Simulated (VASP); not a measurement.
# From one sheet to two: SnSe monolayer, part 3 of 7

Aim: relax SnSe monolayer, place its levels against the vacuum, then find how two sheets stack and bind.

VASP 6.6.1, plane waves and PAW; the level of theory is named at each step.

So far. Step 3 (A second relaxation): The start already met the threshold, so nothing moved. Step 4 (Potential and states of the slab): The vacuum level lies 4.41 eV above the highest filled level at the upper face; both faces agree, as the slab has next to no dipole.

### 5. The slab in a field, field -0.1

Level of this step: optB86b-vdW; plane waves and PAW (Sn, Se) (VASP).

A field across the slab, with the atoms held, gives the electronic response: the dipole changes linearly with the field, and the energy has a linear term from the slab's own dipole and a quadratic one from its polarisability.

File INCAR:

```
SYSTEM = SnSe
PREC = Normal
ENCUT = 350
EDIFF = 1E-06
NELM = 120
ISMEAR = 0
SIGMA = 0.03
LREAL = .FALSE.
ALGO = Fast
GGA = MK
AGGAC = 0
LUSE_VDW = .TRUE.
PARAM1 = 0.1234
PARAM2 = 1
LASPH = .TRUE.
NBANDS = 16
LORBIT = 11
LWAVE = .FALSE.
LCHARG = .FALSE.
KPAR = 4
IDIPOL = 3
LDIPOL = .TRUE.
DIPOL = 0.5 0.5 0.5
EFIELD = -0.1
```

File POSCAR:

```
SnSe
1.0
    4.2966651116      0.0000000000      0.0000000000
    0.0000000000      4.2692738938      0.0000000000
    0.0000000000      0.0000000000     22.0000000000
Sn Se
2 2
Direct
    0.0751258496      0.0000000000      0.5639117769
    0.5751258496      0.5000000000      0.4360882231
    0.5448741504      0.5000000000      0.5594526000
    0.0448741504      0.0000000000      0.4405474000
```

File KPOINTS:

```
Automatic mesh
0
Gamma
7 7 1
0 0 0
```

PAW data sets: Sn and Se (PBE family, release 64).

Started as:

```
mpirun -np 4 vasp_std
```

The log of the run:

```text
[... set-up lines as in an earlier step ...]
 entering main loop
       N       E                     dE             d eps       ncg     rms          rms(c)
DAV:   1     0.126040767000E+03    0.12604E+03   -0.48203E+03   512   0.623E+02
DAV:   2     0.977539768336E+01   -0.11627E+03   -0.11152E+03   760   0.126E+02
DAV:   3    -0.780312745873E+01   -0.17579E+02   -0.17433E+02   664   0.590E+01
DAV:   4    -0.834646979653E+01   -0.54334E+00   -0.54106E+00   752   0.123E+01
DAV:   5    -0.835580416195E+01   -0.93344E-02   -0.93329E-02   608   0.145E+00    0.449E+00
RMM:   6    -0.784393107657E+01    0.51187E+00   -0.77519E-01   528   0.335E+00    0.265E+00
RMM:   7    -0.782374520423E+01    0.20186E-01   -0.36927E-01   580   0.233E+00    0.113E+00
RMM:   8    -0.780922248917E+01    0.14523E-01   -0.43087E-02   609   0.103E+00    0.158E-01
RMM:   9    -0.780624928000E+01    0.29732E-02   -0.67181E-03   658   0.411E-01    0.993E-02
RMM:  10    -0.780245038021E+01    0.37989E-02   -0.52207E-03   659   0.269E-01    0.788E-02
RMM:  11    -0.780135757797E+01    0.10928E-02   -0.14604E-03   666   0.147E-01    0.275E-02
RMM:  12    -0.779996714371E+01    0.13904E-02   -0.89737E-04   682   0.122E-01    0.211E-02
RMM:  13    -0.779983234482E+01    0.13480E-03   -0.38323E-04   645   0.110E-01    0.997E-03
RMM:  14    -0.779993469210E+01   -0.10235E-03   -0.19081E-04   655   0.871E-02    0.449E-03
RMM:  15    -0.780001420383E+01   -0.79512E-04   -0.34423E-05   612   0.234E-02    0.229E-03
RMM:  16    -0.780007593245E+01   -0.61729E-04   -0.14564E-05   591   0.223E-02    0.177E-03
RMM:  17    -0.780012944187E+01   -0.53509E-04   -0.95421E-06   580   0.128E-02    0.704E-04
RMM:  18    -0.780014991356E+01   -0.20472E-04   -0.34299E-06   530   0.645E-03    0.229E-04
RMM:  19    -0.780015093777E+01   -0.10242E-05   -0.19986E-06   527   0.410E-03    0.125E-04
RMM:  20    -0.780015253725E+01   -0.15995E-05   -0.52098E-07   417   0.247E-03    0.127E-04
RMM:  21    -0.780015219168E+01    0.34557E-06   -0.44135E-07   434   0.232E-03
   1 F= -.78001522E+01 E0= -.78001522E+01  d E =-.154307E-11
```

The job ended after 58 s (4 MPI ranks of AMD EPYC 9R45, shared host; peak memory 1.8 GiB).

Parts of OUTCAR (step 5):

```text
   NELECT =      20.0000    total number of electrons

 dipolmoment           0.000000      0.000000     -0.056165 electrons x Angstroem

 E-fermi :  -2.0591

 k-point     1 :       0.0000    0.0000    0.0000
  band No.  band energies     occupation
    ...
      6      -5.3527      2.00000
      7      -5.3494      2.00000
      8      -4.1147      2.00000
      9      -4.1029      2.00000
     10      -2.7404      2.00000
     11      -0.9746      0.00000
     12       1.0225      0.00000
     13       1.3624      0.00000
     14       1.7736      0.00000
     15       1.9519      0.00000
    ...

Total vdW correction in eV:      6.4285891

  Total        0.0499742      0.0162913     -0.0752084      0.0000000      0.0000000      0.0033244
  in kB        0.1984029      0.0646780     -0.2985857      0.0000000      0.0000000      0.0131983
  external PRESSURE =      -0.0118349 kB  Pullay stress =       0.0000000 kB

 POSITION                                       TOTAL-FORCE (eV/Angst)
 -----------------------------------------------------------------------------------
      0.32279      0.00000     12.40606        -0.001124      0.000000      0.010276
      2.47112      2.13464      9.59394        -0.000335      0.000000      0.034307
      2.34114      2.13464     12.30796         0.002423      0.000000     -0.028145
      0.19281      0.00000      9.69204        -0.000964      0.000000     -0.016439
 -----------------------------------------------------------------------------------
    total drift:                               -0.000754      0.000000      0.000034

  FREE ENERGIE OF THE ION-ELECTRON SYSTEM (eV)
  ---------------------------------------------------
  free  energy   TOTEN  =        -7.8001521917 eV

  energy  without entropy=       -7.8001521917  energy(sigma->0) =       -7.80015219

Total vdW correction in eV:      6.4285949

 vacuum level on the upper side and lower side of the slab         2.421         0.858

[... 9 parts as in an earlier step ...]

[... 8 further parts left out ...]
```

This step gave:

```yaml
electronic_cycles: 21
free_energy_toten: -7.800 eV
fermi_energy: -2.059 eV
dipole_moment: 0, 0, -0.05616 e·Å
gap_on_the_k_mesh: 0.9410 eV
least_direct_gap_on_the_k_mesh: 0.9434 eV
```

VASP counts the dipole in electrons times Å, so a positive number points the physical dipole along −c. A positive EFIELD is likewise a physical field along −c.

Energy at zero smearing: -7.80015 eV.

### 6. The slab in a field, field 0.1

Changes to INCAR since step 5:

```diff
@@ -23,2 +23,2 @@
 DIPOL = 0.5 0.5 0.5
-EFIELD = -0.1
+EFIELD = 0.1
```

POSCAR is that of step 5.

KPOINTS is that of step 5.

Started as:

```
mpirun -np 4 vasp_std
```

The log of the run:

```text
[... set-up lines as in an earlier step ...]
 entering main loop
       N       E                     dE             d eps       ncg     rms          rms(c)
DAV:   1     0.125900349143E+03    0.12590E+03   -0.48224E+03   512   0.623E+02
DAV:   2     0.930273740259E+01   -0.11660E+03   -0.11121E+03   776   0.126E+02
DAV:   3    -0.781815759487E+01   -0.17121E+02   -0.16985E+02   656   0.586E+01
DAV:   4    -0.834488547617E+01   -0.52673E+00   -0.52472E+00   712   0.121E+01
[...]
RMM:  19    -0.780015090712E+01   -0.10250E-05   -0.17698E-06   489   0.381E-03    0.136E-04
RMM:  20    -0.780015230344E+01   -0.13963E-05   -0.49189E-07   417   0.240E-03    0.105E-04
RMM:  21    -0.780015215390E+01    0.14954E-06   -0.42770E-07   431   0.238E-03
   1 F= -.78001522E+01 E0= -.78001522E+01  d E =-.180776E-11
```

The job ended after 61 s (4 MPI ranks; peak memory 1.8 GiB).

From OUTCAR (step 6):

```text
  Total        0.0500543      0.0163677     -0.0750778      0.0000000      0.0000000     -0.0033210
  in kB        0.1987210      0.0649814     -0.2980670      0.0000000      0.0000000     -0.0131846
  external PRESSURE =      -0.0114549 kB  Pullay stress =       0.0000000 kB

 POSITION                                       TOTAL-FORCE (eV/Angst)
 -----------------------------------------------------------------------------------
      0.32279      0.00000     12.40606        -0.000338      0.000000     -0.034314
      2.47112      2.13464      9.59394        -0.001127      0.000000     -0.010277
      2.34114      2.13464     12.30796        -0.000959      0.000000      0.016449
      0.19281      0.00000      9.69204         0.002424      0.000000      0.028143
 -----------------------------------------------------------------------------------
    total drift:                               -0.000756      0.000000     -0.000033

  FREE ENERGIE OF THE ION-ELECTRON SYSTEM (eV)
  ---------------------------------------------------
  free  energy   TOTEN  =        -7.8001521539 eV

  energy  without entropy=       -7.8001521539  energy(sigma->0) =       -7.80015215

[... 2 parts as in an earlier step ...]

[... 1 further part left out ...]
[key lines of the parts left out:]
E-fermi :  -2.0596
```

This step gave:

- Fermi energy: -2.060 eV
- dipole moment: 0, 0, 0.05616 e·Å
- gap on the k-mesh: 0.9411 eV

Energy at zero smearing: -7.80015 eV.

### 7. With spin-orbit coupling

This step: optB86b-vdW, spin-orbit coupling; plane waves and PAW (Sn, Se) (VASP 6.6.1).

For heavy elements spin-orbit coupling shifts the highest filled levels.

Changes to INCAR since step 6:

```diff
@@ -15,4 +15,7 @@
 LASPH = .TRUE.
-NBANDS = 16
-LORBIT = 11
+LNONCOLLINEAR = .TRUE.
+MAGMOM = 0 0 0 0 0 0 0 0 0 0 0 0
+NBANDS = 32
+GGA_COMPAT = .FALSE.
+LSORBIT = .TRUE.
 LWAVE = .FALSE.
@@ -23,2 +26 @@
 DIPOL = 0.5 0.5 0.5
-EFIELD = 0.1
```

POSCAR is that of step 6.

KPOINTS is that of step 6.

File KPOINTS_OPT:

```
Line mode
14
Line-mode
Reciprocal
  0.00000000   0.00000000   0.00000000 GAMMA
 -0.50000000   0.00000000   0.00000000 X

 -0.50000000   0.00000000   0.00000000 X
 -0.50000000  -0.50000000   0.00000000 S

 -0.50000000  -0.50000000   0.00000000 S
  0.00000000  -0.50000000   0.00000000 Y

  0.00000000  -0.50000000   0.00000000 Y
  0.00000000   0.00000000   0.00000000 GAMMA

  0.00000000   0.00000000   0.00000000 GAMMA
 -0.50000000  -0.50000000   0.00000000 S
```

Started as:

```
mpirun -np 4 vasp_ncl
```

The log of the run:

```text
[... set-up lines as in an earlier step ...]
 entering main loop
       N       E                     dE             d eps       ncg     rms          rms(c)
DAV:   1     0.129367600687E+03    0.12937E+03   -0.46043E+03  1792   0.622E+02
DAV:   2     0.130287141604E+02   -0.11634E+03   -0.11094E+03  2744   0.132E+02
DAV:   3    -0.754418297001E+01   -0.20573E+02   -0.20262E+02  2240   0.611E+01
DAV:   4    -0.839825074961E+01   -0.85407E+00   -0.84728E+00  2312   0.150E+01
DAV:   5    -0.841827380605E+01   -0.20023E-01   -0.19994E-01  2344   0.213E+00    0.450E+00
RMM:   6    -0.793140690234E+01    0.48687E+00   -0.73547E-01  1827   0.330E+00    0.266E+00
RMM:   7    -0.791090016337E+01    0.20507E-01   -0.34109E-01  1979   0.227E+00    0.123E+00
RMM:   8    -0.789918804268E+01    0.11712E-01   -0.21288E-02  2215   0.794E-01    0.563E-01
RMM:   9    -0.789548146127E+01    0.37066E-02   -0.12761E-02  2259   0.548E-01    0.144E-01
RMM:  10    -0.789340750312E+01    0.20740E-02   -0.39182E-03  2317   0.262E-01    0.813E-02
RMM:  11    -0.788988093257E+01    0.35266E-02   -0.38583E-03  2427   0.228E-01    0.383E-02
RMM:  12    -0.788917535424E+01    0.70558E-03   -0.11468E-03  2358   0.120E-01    0.352E-02
RMM:  13    -0.788832184006E+01    0.85351E-03   -0.54456E-04  2411   0.883E-02    0.149E-02
RMM:  14    -0.788779380718E+01    0.52803E-03   -0.20447E-04  2458   0.571E-02    0.136E-02
RMM:  15    -0.788792779296E+01   -0.13399E-03   -0.49580E-05  2338   0.319E-02    0.391E-03
RMM:  16    -0.788822691217E+01   -0.29912E-03   -0.29967E-05  2430   0.204E-02    0.369E-03
RMM:  17    -0.788827285898E+01   -0.45947E-04   -0.66626E-06  2051   0.870E-03    0.166E-03
RMM:  18    -0.788828273165E+01   -0.98727E-05   -0.16433E-06  1827   0.602E-03    0.655E-04
RMM:  19    -0.788828462549E+01   -0.18938E-05   -0.10673E-06  1956   0.375E-03    0.421E-04
RMM:  20    -0.788828513092E+01   -0.50543E-06   -0.98149E-07  1933   0.309E-03
   1 F= -.78882851E+01 E0= -.78882851E+01  d E =-.374369E-20  mag=    -0.0000    -0.0000     0.0000
 Start KPOINTS_OPT (optional k-point list driver)
k-point batch [1-28\70]
       N       E                     dE             ncg
DAV:   1    -0.509212494486E+03   -0.90936E+04     1792
DAV:   2    -0.358948094324E+04   -0.30803E+04     2752
DAV:   3    -0.412559395652E+04   -0.53611E+03     2264
DAV:   4    -0.414662360137E+04   -0.21030E+02     2376
DAV:   5    -0.414713526623E+04   -0.51166E+00     2264
DAV:   6    -0.414715417439E+04   -0.18908E-01     2408
DAV:   7    -0.414715478960E+04   -0.61520E-03     2272
DAV:   8    -0.414715482275E+04   -0.33152E-04     2304
DAV:   9    -0.414715482454E+04   -0.17887E-05     1648
DAV:  10    -0.414715482466E+04   -0.12200E-06     1416
[...]
k-point batch [57-70\70]
       N       E                     dE             ncg
DAV:   1     0.202998645264E+04   -0.40172E+04      896
DAV:   2     0.458452687150E+03   -0.15715E+04     1296
DAV:   3     0.194789514830E+03   -0.26366E+03     1136
DAV:   4     0.184355745996E+03   -0.10434E+02     1200
DAV:   5     0.184095307365E+03   -0.26044E+00     1184
DAV:   6     0.184086107240E+03   -0.92001E-02     1280
DAV:   7     0.184085927747E+03   -0.17949E-03     1208
DAV:   8     0.184085919598E+03   -0.81496E-05     1168
DAV:   9     0.184085919169E+03   -0.42883E-06      936
```

The job ended after 3.4 min (4 MPI ranks; peak memory 3.6 GiB; 12 min of CPU time).

Parts of OUTCAR (step 7):

```text
   k-points           NKPTS =     28   k-points in BZ     NKDIM =     28   number of bands    NBANDS=     32

   NELECT =      20.0000    total number of electrons

 dipolmoment           0.000000      0.000000     -0.000000 electrons x Angstroem

 E-fermi :  -2.0009

 k-point     1 :       0.0000    0.0000    0.0000
  band No.  band energies     occupation
    ...
     16      -4.2773      1.00000
     17      -3.9744      1.00000
     18      -3.9744      1.00000
     19      -2.7232      1.00000
     20      -2.7232      1.00000
     21      -0.9869      0.00000
     22      -0.9869      0.00000
     23       0.9944      0.00000
     24       0.9950      0.00000
     25       1.3588      0.00000
    ...

Total vdW correction in eV:      6.4292577

  Total        0.0537851      0.0184918     -0.0808053      0.0000000      0.0000000      0.0000000
  in kB        0.2135329      0.0734143     -0.3208057      0.0000000      0.0000000      0.0000000
  external PRESSURE =      -0.0112862 kB  Pullay stress =       0.0000000 kB

 POSITION                                       TOTAL-FORCE (eV/Angst)
 -----------------------------------------------------------------------------------
      0.32279      0.00000     12.40606         0.003457      0.000000     -0.015665
      2.47112      2.13464      9.59394         0.003457      0.000000      0.015665
      2.34114      2.13464     12.30796        -0.003457      0.000000     -0.005420
      0.19281      0.00000      9.69204        -0.003457      0.000000      0.005420
 -----------------------------------------------------------------------------------
    total drift:                               -0.000742      0.000000     -0.000000

  FREE ENERGIE OF THE ION-ELECTRON SYSTEM (eV)
  ---------------------------------------------------
  free  energy   TOTEN  =        -7.8882851309 eV

  energy  without entropy=       -7.8882851309  energy(sigma->0) =       -7.88828513

Total vdW correction in eV:      6.4292703

 vacuum level on the upper side and lower side of the slab         1.309         1.309

 Spin-Orbit-Coupling matrix elements
 Ion:    1  E_soc:     -0.0509369
 Ion:    2  E_soc:     -0.0509369
 Ion:    3  E_soc:     -0.0413539
 Ion:    4  E_soc:     -0.0413539

[... 7 parts as in an earlier step ...]

[... 8 further parts left out ...]
```

This step gave:

| Property | Result |
| --- | --- |
| electronic cycles | 20 |
| free energy (TOTEN) | -7.888 eV |
| Fermi energy | -2.001 eV |
| least gap on mesh and path | 0.8525 eV |
| least direct gap on mesh and path | 0.8795 eV |
| dipole moment | 0, 0, 0 e·Å |

On-site spin-orbit energy by atom:

| atom | on-site spin-orbit energy (eV) |
| --- | --- |
| Sn1 | -0.0509 |
| Sn2 | -0.0509 |
| Se3 | -0.0414 |
| Se4 | -0.0414 |

Electronic bands along the path, in eV, zero at the valence-band top; v1 is the highest filled band, c1 the lowest empty one:

| point | v4 | v3 | v2 | v1 | c1 | c2 | c3 | c4 |
| --- | --- | --- | --- | --- | --- | --- | --- | --- |
| Γ | -1.80 | -1.80 | -0.55 | -0.55 | 1.19 | 1.19 | 3.16 | 3.16 |
| 0.46 of the way | -0.97 | -0.97 | -0.74 | -0.74 | 1.41 | 1.41 | 2.24 | 2.24 |
| X | -0.38 | -0.38 | -0.38 | -0.38 | 1.28 | 1.28 | 1.28 | 1.28 |
| 0.46 of the way | -1.61 | -1.61 | -1.46 | -1.46 | 2.23 | 2.23 | 2.42 | 2.42 |
| S | -1.88 | -1.88 | -1.84 | -1.84 | 3.19 | 3.19 | 3.21 | 3.21 |
| 0.54 of the way | -1.67 | -1.59 | -1.51 | -1.47 | 2.20 | 2.24 | 2.40 | 2.42 |
| Y | -0.44 | -0.44 | -0.38 | -0.38 | 1.22 | 1.22 | 1.31 | 1.31 |
| 0.54 of the way | -1.03 | -0.94 | -0.74 | -0.72 | 1.40 | 1.41 | 2.24 | 2.27 |
| Γ | -1.80 | -1.80 | -0.55 | -0.55 | 1.19 | 1.19 | 3.16 | 3.16 |
| 0.54 of the way | -1.60 | -1.59 | -0.47 | -0.46 | 1.37 | 1.39 | 2.28 | 2.29 |
| S | -1.88 | -1.88 | -1.84 | -1.84 | 3.19 | 3.19 | 3.21 | 3.21 |

On this path the gap is indirect, 0.85 eV, with the valence top between Γ and X and the conduction bottom between Y and Γ. The least direct gap is 0.88 eV.

(Part 3 of 7 ends here.)

[Lines on the potential files, build, host, timing and source positions are cut from VASP's logs without a mark.]

[Logs are printed without paths, hosts, clocks, repeated set-up lines and the standing remarks that a program may print on its own settings, such as how far it seeks lower states.]

[Hosts, paths, dates, database ids (printed as entryN), source tags and the programs' standing remarks are cut or masked in the printed files.]

[Runs that stopped without an error message from VASP are left out.]

[In band tables of VASP the shares of atoms and orbitals are scaled to a sum of 1 inside the atoms' spheres.]
